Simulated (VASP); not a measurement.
A cell of Ho (hcp) near equilibrium:

```xyz
2
Lattice="1.8039 -3.1245 0.0000 1.8039 3.1245 0.0000 0.0000 0.0000 5.5563" Properties=species:S:1:pos:R:3 pbc="T T T"
Ho     1.8039     1.0415     1.3891
Ho     1.8039    -1.0415     4.1672
```

Level of theory: PBE GGA, VASP's PBE PAW potentials (set 64) (plane waves; VASP 6.6.1).

The 4f electrons are frozen in the core of the lanthanide potential, so the 4f levels and their magnetism are missing.

```tsv
run	ΔE (meV/atom)	σxx	σyy	σzz	largest shear component, with its sign (GPa)	largest force (eV/Å)
as it is	0.0	0.07	0.07	0.24	0.00	0.000
after one change	1.7	-1.22	-0.24	-0.09	0.00	0.019
```
Stress is in GPa, positive when the cell is compressed.

Question: What was changed between the two runs?
(A) isotropic strain of -1.5 %
(B) uniaxial strain of +1.5 % along x
(C) isotropic strain of +1.5 %
(D) isotropic strain of +0.5 %

Answer: B, uniaxial strain of +1.5 % along x

The crystal is elemental Ho in the hcp structure.
